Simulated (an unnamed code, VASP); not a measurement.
# MoSeS in two plane-wave programs, part 2 of 3

Wanted: the spread between two codes on one cell, functional and k mesh. The cell is taken from a series of runs on this material, whose earlier steps may have relaxed, scaled, displaced or heated it; both programs get it as it stands.

VASP 6.6.1 and the unnamed code.

So far: The starting structure; the unnamed code: zone-centre phonons, PBEsol, pair 1.

## (3) VASP: zone-centre phonons, PBEsol, pair 1

Level of this step: PBEsol, no spin polarisation; plane waves and PAW (Mo_sv, S, Se) (VASP).

The same cell, functional and mesh now go to VASP, with its own data sets.

Lines of VASP's logs that name or quote its potential files are left out.

The input, INCAR:

```
SYSTEM = MoSeS
PREC = Accurate
ENCUT = 500
EDIFF = 1E-08
NELM = 120
ISMEAR = 0
SIGMA = 0.01
LREAL = .FALSE.
ALGO = Normal
GGA = PS
NBANDS = 19
LASPH = .TRUE.
LORBIT = 11
LWAVE = .FALSE.
LCHARG = .FALSE.
ISIF = 2
IBRION = 8
GGA_COMPAT = .FALSE.
EFERMI = MIDGAP
NELMDL = -8
KPAR = 2
```

The input, POSCAR:

```
MoSeS
1.0
    3.2351392700      0.0000000000      0.0000000000
   -1.6175696350      2.8017127926      0.0000000000
    0.0000000000      0.0000000000     30.4000000000
Mo S Se
1 1 1
Direct
    0.3333333333      0.6666666667      0.3297367233
    0.6666666666      0.3333333334      0.3795264015
    0.6666666666      0.3333333334      0.2742895067
```

The input, KPOINTS:

```
Automatic mesh
0
Gamma
12 12 1
0 0 0
```

Potentials, in the order of the species: Mo_sv, S and Se (PBE family, release 64).

Started as:

```console
$ mpirun -np 2 vasp_std
```

Numbers of over 12 decimals in the logs are rounded to 6 here.

The log of the run:

```text
[banner, memory and clock lines left out]
running    2 mpi-ranks, on    1 nodes
 distrk:  each k-point on    1 cores,    2 groups
 distr:  one band on    1 cores,    1 groups

 POSCAR found type information on POSCAR MoS Se
 POSCAR found :  3 types and       3 ions
|                                                                             |
|               ----> ADVICE to this user running VASP <----                  |
|                                                                             |
|     You enforced a specific xc type in the INCAR file but a different       |
|     [... a line on the potential file left out ...]
|     I HOPE YOU KNOW WHAT YOU ARE DOING!                                     |
|                                                                             |

 LDA part: xc-table for (Slater+PW92), standard interpolation
 POSCAR, INCAR and KPOINTS ok, starting setup
 FFT: planning ... GRIDC
 FFT: planning ... GRID_SOFT
 FFT: planning ... GRID
 WAVECAR not read
 entering main loop
       N       E                     dE             d eps       ncg     rms          rms(c)
DAV:   1     0.144563101987E+03    0.14456E+03   -0.12507E+04  1026   0.987E+02
DAV:   2    -0.111272757993E+02   -0.15569E+03   -0.15270E+03  1027   0.208E+02
DAV:   3    -0.236376447798E+02   -0.12510E+02   -0.12467E+02  1008   0.549E+01
DAV:   4    -0.237905730512E+02   -0.15293E+00   -0.15233E+00   964   0.670E+00
DAV:   5    -0.237935532262E+02   -0.29802E-02   -0.29795E-02   944   0.911E-01
DAV:   6    -0.237936649796E+02   -0.11175E-03   -0.11175E-03   968   0.164E-01
DAV:   7    -0.237936700696E+02   -0.50900E-05   -0.50899E-05   959   0.317E-02
DAV:   8    -0.237936703561E+02   -0.28646E-06   -0.28641E-06  1011   0.702E-03    0.220E+01
DAV:   9    -0.228549917276E+02    0.93868E+00   -0.93671E+00   774   0.190E+01    0.711E+00
DAV:  10    -0.226981135103E+02    0.15688E+00   -0.52465E+00   807   0.129E+01    0.556E+00
DAV:  11    -0.224798577421E+02    0.21826E+00   -0.11931E+00   786   0.648E+00    0.126E+00
DAV:  12    -0.224773356448E+02    0.25221E-02   -0.42757E-02   863   0.129E+00    0.739E-01
DAV:  13    -0.224745710709E+02    0.27646E-02   -0.13681E-02   822   0.787E-01    0.125E-01
DAV:  14    -0.224742848188E+02    0.28625E-03   -0.81313E-04   921   0.169E-01    0.570E-02
[...]
DAV:  24    -0.224749571890E+02   -0.67482E-05   -0.21563E-07   751   0.120E-03    0.561E-04
DAV:  25    -0.224749590711E+02   -0.18821E-05   -0.23939E-08   821   0.442E-04    0.254E-04
DAV:  26    -0.224749606510E+02   -0.15799E-05   -0.24281E-08   701   0.449E-04    0.112E-04
DAV:  27    -0.224749613000E+02   -0.64899E-06   -0.55901E-09   781   0.198E-04    0.127E-04
DAV:  28    -0.224749614793E+02   -0.17930E-06    0.25506E-10   662   0.864E-05    0.519E-05
DAV:  29    -0.224749615415E+02   -0.62236E-07    0.63485E-10   558   0.767E-05    0.236E-05
DAV:  30    -0.224749615563E+02   -0.14794E-07    0.85571E-10   514   0.290E-05    0.107E-05
DAV:  31    -0.224749615617E+02   -0.53651E-08    0.84491E-10   453   0.175E-05
   1 F= -.22474962E+02 E0= -.22474962E+02  d E =0.000000E+00
 Linear response reoptimize wavefunctions to high precision
DAV:   1    -0.224749615626E+02   -0.86402E-09    0.87537E-10   530   0.931E-06
DAV:   2    -0.224749615626E+02    0.10914E-10    0.88854E-10   511   0.349E-06
 Linear response DOF=           6
 Linear response progress:
  Degree of freedom:   1/  6
       N       E                     dE             d eps       ncg     rms          rms(c)
RMM:   1    -0.773184973575E+00   -0.77318E+00    0.37653E+00  3019   0.206E+01
RMM:   2    -0.568437386774E+00    0.20475E+00   -0.29110E-01  4222   0.369E+00    0.177E-01
RMM:   3    -0.567660485966E+00    0.77690E-03   -0.79504E-03  5676   0.563E-01    0.958E-02
RMM:   4    -0.566625106549E+00    0.10354E-02   -0.68196E-04  6472   0.177E-01    0.342E-02
RMM:   5    -0.566465565963E+00    0.15954E-03   -0.37374E-05  6733   0.537E-02    0.633E-03
RMM:   6    -0.566541059036E+00   -0.75493E-04   -0.24955E-05  6172   0.187E-02    0.198E-03
RMM:   7    -0.566577730877E+00   -0.36672E-04   -0.24874E-05  6191   0.809E-03    0.994E-04
RMM:   8    -0.566580644828E+00   -0.29140E-05   -0.13730E-05  6612   0.360E-03    0.444E-04
RMM:   9    -0.566576367794E+00    0.42770E-05   -0.45761E-06  6449   0.210E-03    0.150E-04
RMM:  10    -0.566579520788E+00   -0.31530E-05   -0.40393E-06  6090   0.105E-03    0.818E-05
RMM:  11    -0.566581393799E+00   -0.18730E-05   -0.16690E-06  6352   0.597E-04    0.289E-05
RMM:  12    -0.566582178703E+00   -0.78490E-06   -0.63938E-07  6804   0.326E-04    0.114E-05
RMM:  13    -0.566582502131E+00   -0.32343E-06   -0.36556E-07  6995   0.178E-04    0.375E-06
RMM:  14    -0.566582581340E+00   -0.79209E-07   -0.15728E-07  7013   0.993E-05    0.328E-06
RMM:  15    -0.566582669791E+00   -0.88451E-07   -0.41064E-08  6716   0.610E-05    0.250E-06
RMM:  16    -0.566582768091E+00   -0.98300E-07   -0.11708E-08  6515   0.403E-05    0.779E-07
RMM:  17    -0.566582775794E+00   -0.77035E-08    0.10690E-08  6576   0.235E-05    0.846E-07
 first order change of Fermi-energy  -0.32234E-03
 force on displaced ion       1 direction 1 : -19.069  -0.000   0.000
 Linear response progress:
  Degree of freedom:   2/  6
       N       E                     dE             d eps       ncg     rms          rms(c)
[...]
Linear response progress:
  Degree of freedom:   3/  6
       N       E                     dE             d eps       ncg     rms          rms(c)
RMM:   1    -0.107791505293E+00   -0.10779E+00   -0.12799E-01  6959   0.176E+00
RMM:   2    -0.924516891280E-01    0.15340E-01   -0.12367E-02  4705   0.558E-01    0.127E-01
RMM:   3    -0.928063531807E-01   -0.35466E-03   -0.47665E-04  4783   0.125E-01    0.724E-02
RMM:   4    -0.930427043465E-01   -0.23635E-03   -0.68845E-05  4932   0.491E-02    0.142E-02
RMM:   5    -0.930245108048E-01    0.18194E-04   -0.36394E-06  5214   0.106E-02    0.591E-03
RMM:   6    -0.930060081583E-01    0.18503E-04   -0.45167E-07  5072   0.377E-03    0.202E-03
RMM:   7    -0.930154587941E-01   -0.94506E-05   -0.52323E-08  4986   0.141E-03    0.524E-04
RMM:   8    -0.930149240640E-01    0.53473E-06    0.13684E-07  5251   0.326E-04    0.158E-04
RMM:   9    -0.930144013406E-01    0.52272E-06    0.20053E-08  5118   0.916E-05    0.688E-05
RMM:  10    -0.930138848764E-01    0.51646E-06   -0.38428E-08  4792   0.781E-05    0.183E-05
RMM:  11    -0.930140365722E-01   -0.15170E-06   -0.37847E-08  5144   0.231E-05    0.582E-06
RMM:  12    -0.930140944586E-01   -0.57886E-07    0.70711E-09  5201   0.121E-05    0.151E-06
RMM:  13    -0.930140852199E-01    0.92387E-08    0.12094E-08  4781   0.377E-06    0.866E-07
 first order change of Fermi-energy   0.15077E-03
 force on displaced ion       2 direction 1 :  -9.623  -0.000   0.000
 Linear response progress:
  Degree of freedom:   4/  6
       N       E                     dE             d eps       ncg     rms          rms(c)
RMM:   1    -0.169895822642E+00   -0.16990E+00   -0.10691E-01  1791   0.184E+00
RMM:   2    -0.153618537299E+00    0.16277E-01   -0.14350E-02  1215   0.582E-01    0.339E-01
RMM:   3    -0.153723862330E+00   -0.10533E-03   -0.11084E-03  1155   0.179E-01    0.250E-01
RMM:   4    -0.153922774654E+00   -0.19891E-03   -0.46784E-04  1107   0.123E-01    0.631E-02
RMM:   5    -0.153838701140E+00    0.84074E-04   -0.21207E-04  1097   0.888E-02    0.277E-02
RMM:   6    -0.153857608470E+00   -0.18907E-04   -0.12692E-05  1192   0.216E-02    0.703E-03
RMM:   7    -0.153862401933E+00   -0.47935E-05   -0.10160E-06  1294   0.581E-03    0.296E-03
RMM:   8    -0.153865909804E+00   -0.35079E-05   -0.12549E-07  1243   0.143E-03    0.116E-03
RMM:   9    -0.153868305531E+00   -0.23957E-05   -0.28892E-08  1170   0.990E-04    0.619E-04
RMM:  10    -0.153870645303E+00   -0.23398E-05   -0.15062E-08  1253   0.414E-04    0.169E-04
RMM:  11    -0.153872560266E+00   -0.19150E-05   -0.21462E-08  1212   0.380E-04    0.130E-04
RMM:  12    -0.153874581835E+00   -0.20216E-05   -0.20616E-08  1239   0.300E-04    0.866E-05
RMM:  13    -0.153875253251E+00   -0.67142E-06    0.98668E-09  1270   0.147E-04    0.250E-05
RMM:  14    -0.153875408897E+00   -0.15565E-06    0.42299E-08  1292   0.851E-05    0.199E-05
RMM:  15    -0.153875391285E+00    0.17612E-07   -0.87110E-09  1380   0.777E-05    0.138E-05
RMM:  16    -0.153875442287E+00   -0.51001E-07   -0.81402E-09  1285   0.341E-05    0.368E-06
RMM:  17    -0.153875449203E+00   -0.69160E-08    0.17823E-08  1316   0.249E-05    0.483E-06
 first order change of Fermi-energy  -0.35949E+00
 force on displaced ion       2 direction 3 :  -0.000  -0.000 -16.618
 Linear response progress:
  Degree of freedom:   5/  6
       N       E                     dE             d eps       ncg     rms          rms(c)
RMM:   1    -0.748026522663E-01   -0.74803E-01   -0.20617E-02  6930   0.126E+00
RMM:   2    -0.684495033333E-01    0.63531E-02   -0.68030E-03  4717   0.372E-01    0.874E-02
RMM:   3    -0.685903798924E-01   -0.14088E-03   -0.54706E-04  4924   0.783E-02    0.522E-02
RMM:   4    -0.687366756819E-01   -0.14630E-03   -0.74194E-05  4898   0.428E-02    0.654E-03
RMM:   5    -0.687151409933E-01    0.21535E-04   -0.64880E-06  5196   0.990E-03    0.213E-03
RMM:   6    -0.687117278784E-01    0.34131E-05   -0.39852E-07  5452   0.286E-03    0.663E-04
RMM:   7    -0.687138561525E-01   -0.21283E-05   -0.32295E-08  5054   0.676E-04    0.111E-04
RMM:   8    -0.687141449771E-01   -0.28882E-06    0.31662E-09  5451   0.192E-04    0.524E-05
RMM:   9    -0.687141867042E-01   -0.41727E-07    0.12111E-08  5144   0.623E-05    0.302E-05
RMM:  10    -0.687142352690E-01   -0.48565E-07    0.13379E-09  5109   0.380E-05    0.542E-06
RMM:  11    -0.687142447771E-01   -0.95080E-08    0.13222E-09  5607   0.104E-05    0.206E-06
 first order change of Fermi-energy   0.13129E-03
 force on displaced ion       3 direction 1 :  -8.635  -0.000  -0.000
 Linear response progress:
  Degree of freedom:   6/  6
       N       E                     dE             d eps       ncg     rms          rms(c)
RMM:   1    -0.139949779208E+00   -0.13995E+00   -0.70259E-03  1806   0.137E+00
RMM:   2    -0.130898294635E+00    0.90515E-02   -0.75643E-03  1212   0.391E-01    0.251E-01
RMM:   3    -0.130827324244E+00    0.70970E-04   -0.91844E-04  1162   0.133E-01    0.206E-01
RMM:   4    -0.130908319170E+00   -0.80995E-04   -0.32311E-04  1133   0.104E-01    0.518E-02
RMM:   5    -0.130879140940E+00    0.29178E-04   -0.10933E-04  1102   0.655E-02    0.119E-02
RMM:   6    -0.130881125827E+00   -0.19849E-05   -0.67935E-06  1253   0.151E-02    0.551E-03
RMM:   7    -0.130882108986E+00   -0.98316E-06   -0.10777E-06  1211   0.577E-03    0.202E-03
RMM:   8    -0.130884983449E+00   -0.28745E-05   -0.17662E-07  1178   0.216E-03    0.705E-04
RMM:   9    -0.130890042319E+00   -0.50589E-05   -0.68189E-08  1280   0.976E-04    0.264E-04
RMM:  10    -0.130892114490E+00   -0.20722E-05   -0.53497E-08  1208   0.390E-04    0.187E-04
RMM:  11    -0.130897210231E+00   -0.50957E-05   -0.18047E-07  1291   0.735E-04    0.169E-04
RMM:  12    -0.130897632104E+00   -0.42187E-06   -0.29086E-07  1288   0.308E-04    0.579E-05
RMM:  13    -0.130898109104E+00   -0.47700E-06   -0.88631E-08  1299   0.179E-04    0.559E-05
RMM:  14    -0.130898204505E+00   -0.95402E-07    0.27818E-09  1340   0.148E-04    0.163E-05
RMM:  15    -0.130898221088E+00   -0.16582E-07    0.24921E-08  1383   0.715E-05    0.943E-06
RMM:  16    -0.130898236721E+00   -0.15633E-07    0.81879E-09  1327   0.544E-05    0.662E-06
RMM:  17    -0.130898270289E+00   -0.33568E-07    0.20184E-08  1288   0.237E-05    0.485E-06
RMM:  18    -0.130898279070E+00   -0.87817E-08    0.66064E-09  1296   0.197E-05    0.208E-06
 first order change of Fermi-energy  -0.77409E+00
 force on displaced ion       3 direction 3 :  -0.000  -0.000 -15.750
 Linear response finished
```

Parts of OUTCAR (step 3):

```text
ion  position               nearest neighbor table
   1  0.333  0.667  0.330-   2 2.40   2 2.40   2 2.40   3 2.52   3 2.52   3 2.52
   2  0.667  0.333  0.380-   1 2.40   1 2.40   1 2.40
   3  0.667  0.333  0.274-   1 2.52   1 2.52   1 2.52

  LATTYP: Found a hexagonal cell.
 ALAT       =     3.2351392700
 C/A-ratio  =     9.3968133866

 Subroutine GETGRP returns: Found  6 space group operations
 (whereof  6 operations were pure point group operations)

The static configuration has the point symmetry C_3v.

 Found     19 irreducible k-points:

   k-points           NKPTS =     19   k-points in BZ     NKDIM =     19   number of bands    NBANDS=     19

   dimension x,y,z NGX =    24 NGY =   24 NGZ =  224
   dimension x,y,z NGXF=    48 NGYF=   48 NGZF=  448

   ENCUT  =  500.0 eV  36.75 Ry    6.06 a.u.   5.90  5.90 55.43*2*pi/ulx,y,z

   NELECT =      26.0000    total number of electrons

 k-points in reciprocal lattice and weights: Automatic mesh
   0.00000000  0.00000000  0.00000000       0.007
   0.08333333 -0.00000000  0.00000000       0.042
   0.16666667  0.00000000  0.00000000       0.042
   0.25000000 -0.00000000  0.00000000       0.042
   0.33333333  0.00000000  0.00000000       0.042
   0.41666667  0.00000000  0.00000000       0.042
   0.50000000 -0.00000000  0.00000000       0.021
   0.08333333  0.08333333  0.00000000       0.042
   0.16666667  0.08333333  0.00000000       0.083
[...]
0.33333333  0.25000000  0.00000000       0.083
   0.33333333  0.33333333  0.00000000       0.014

 average (electrostatic) potential at core
       1 -84.4772       2 -94.4059       3 -61.0955

  Total       -0.8079070     -0.8079070      0.0702819      0.0000000     -0.0000000      0.0000000
  in kB       -4.6976620     -4.6976620      0.4086619      0.0000000     -0.0000000      0.0000000
  external PRESSURE =      -2.9955540 kB  Pullay stress =       0.0000000 kB

  energy-cutoff  :      500.00
  volume of cell :      275.54
      direct lattice vectors                 reciprocal lattice vectors
     3.235139270  0.000000000  0.000000000     0.309105704  0.178462261  0.000000000
    -1.617569635  2.801712793  0.000000000     0.000000000  0.356924522  0.000000000
     0.000000000  0.000000000 30.400000000     0.000000000  0.000000000  0.032894737

 POSITION                                       TOTAL-FORCE (eV/Angst)
 -----------------------------------------------------------------------------------
     -0.00000      1.86781     10.02400        -0.000000      0.000000      0.044180
      1.61757      0.93390     11.53760         0.000000      0.000000      0.003738
      1.61757      0.93390      8.33840         0.000000     -0.000000     -0.047918
 -----------------------------------------------------------------------------------
    total drift:                                0.000001     -0.000000     -0.000138

 Eigenvectors and eigenvalues of the dynamical matrix
 ----------------------------------------------------

   1 f  =   13.126445 THz    82.475887 2PiTHz  437.851078 cm-1    54.286590 meV
             X         Y         Z           dx          dy          dz
     -0.000000  1.867809 10.023996    -0.000000    0.000000   -0.579984
      1.617570  0.933904 11.537603     0.000000    0.000000    0.804794
      1.617570  0.933904  8.338401     0.000000   -0.000000    0.126198

   2 f  =   10.508648 THz    66.027781 2PiTHz  350.530755 cm-1    43.460255 meV
             X         Y         Z           dx          dy          dz
     -0.000000  1.867809 10.023996    -0.623507   -0.000150    0.000000
      1.617570  0.933904 11.537603     0.753924    0.000181   -0.000000
      1.617570  0.933904  8.338401     0.206973    0.000050    0.000000

   3 f  =   10.508648 THz    66.027781 2PiTHz  350.530755 cm-1    43.460255 meV
             X         Y         Z           dx          dy          dz
     -0.000000  1.867809 10.023996     0.000150   -0.623507   -0.000000
      1.617570  0.933904 11.537603    -0.000181    0.753924   -0.000000
      1.617570  0.933904  8.338401    -0.000050    0.206973   -0.000000

   4 f  =    8.737380 THz    54.898580 2PiTHz  291.447641 cm-1    36.134886 meV
             X         Y         Z           dx          dy          dz
     -0.000000  1.867809 10.023996    -0.000000    0.000000    0.447364
      1.617570  0.933904 11.537603     0.000000   -0.000000    0.444125
      1.617570  0.933904  8.338401     0.000000   -0.000000   -0.776285

   5 f  =    6.182165 THz    38.843691 2PiTHz  206.214843 cm-1    25.567370 meV
             X         Y         Z           dx          dy          dz
     -0.000000  1.867809 10.023996    -0.384326    0.000119    0.000000
      1.617570  0.933904 11.537603    -0.526106    0.000162    0.000000
      1.617570  0.933904  8.338401     0.758621   -0.000234    0.000000

   6 f  =    6.182165 THz    38.843691 2PiTHz  206.214843 cm-1    25.567370 meV
             X         Y         Z           dx          dy          dz
     -0.000000  1.867809 10.023996    -0.000119   -0.384326   -0.000000
      1.617570  0.933904 11.537603    -0.000162   -0.526106   -0.000000
      1.617570  0.933904  8.338401     0.000234    0.758621   -0.000000

   7 f/i=    0.001402 THz     0.008807 2PiTHz    0.046756 cm-1     0.005797 meV
             X         Y         Z           dx          dy          dz
     -0.000000  1.867809 10.023996    -0.409072    0.544236   -0.000000
      1.617570  0.933904 11.537603    -0.236407    0.314520   -0.000000
      1.617570  0.933904  8.338401    -0.371190    0.493837   -0.000000

   8 f/i=    0.001402 THz     0.008807 2PiTHz    0.046756 cm-1     0.005797 meV
             X         Y         Z           dx          dy          dz
     -0.000000  1.867809 10.023996    -0.544236   -0.409072   -0.000000
      1.617570  0.933904 11.537603    -0.314520   -0.236407   -0.000000
      1.617570  0.933904  8.338401    -0.493837   -0.371190   -0.000000

   9 f/i=    0.002143 THz     0.013466 2PiTHz    0.071490 cm-1     0.008864 meV
             X         Y         Z           dx          dy          dz
     -0.000000  1.867809 10.023996     0.000000   -0.000000   -0.680797
      1.617570  0.933904 11.537603     0.000000   -0.000000   -0.393777
      1.617570  0.933904  8.338401     0.000000   -0.000000   -0.617621

 ELASTIC MODULI CONTR FROM IONIC RELAXATION (kBar)
 Direction    XX          YY          ZZ          XY          YZ          ZX
 --------------------------------------------------------------------------------
 XX         -78.8228    -54.1272   -188.5504     -0.0000      1.6454     -0.0000
 YY         -54.1272    -78.8228   -188.5504     -0.0000     -1.6454     -0.0000
 ZZ        -188.5504   -188.5504   -534.8953     -0.0000      0.0000     -0.0000
 XY          -0.0000     -0.0000     -0.0000    -12.3478      0.0000      1.0885
 YZ           1.6454     -1.6454      0.0000      0.0000   -272.9191     -0.0000
 ZX          -0.0000     -0.0000     -0.0000      1.0885     -0.0000   -224.4217
 --------------------------------------------------------------------------------
```

This run has no spin polarisation, so a moment on Mo, if there is one, isn't seen. The gap is read on the k-mesh alone, so it is an upper bound where the band edges lie off the mesh.

## (4) Differences

Known differences besides the potentials themselves: fixed occupations in the unnamed code, narrow Gaussian smearing in VASP; the unnamed code cuts the interaction across the vacuum, VASP repeats the sheet without a dipole correction; the data sets hold 36 valence electrons in the unnamed code (on its PAW soft_1 files) and 26 in VASP; the cutoff is 420 eV in the unnamed code and 500 eV in VASP; the unnamed code makes its cores anew for this functional, VASP keeps those of its PBE data sets. Total energies have different zeros and are not compared.

The two programs side by side:

```csv
quantity,unnamed code,VASP,difference
optical mode 1 to 2 (cm⁻¹),205.6,206.2,-0.29 %
optical mode 3 (cm⁻¹),290.3,291.4,-0.39 %
optical mode 4 to 5 (cm⁻¹),350.6,350.5,+0.01 %
optical mode 6 (cm⁻¹),437.9,437.9,+0.01 %
```

Modes are paired by rising frequency, not by their patterns, so a pair may set unlike modes beside each other; they are those without the splitting of longitudinal modes. Where the cell holds vacuum, a pressure given here is an average over it and none of the material.

[end of part 2 of 3]

[Lines on the potential files, build, host, timing and source positions are cut from VASP's logs without a mark.]

[Logs are printed without paths, hosts, clocks, repeated set-up lines and the standing remarks that a program may print on its own settings, such as how far it seeks lower states.]

[Hosts, paths, dates, database ids (printed as entryN), source tags and the programs' standing remarks are cut or masked in the printed files.]

[VASP runs that did not converge can be left out without a line of their own.]
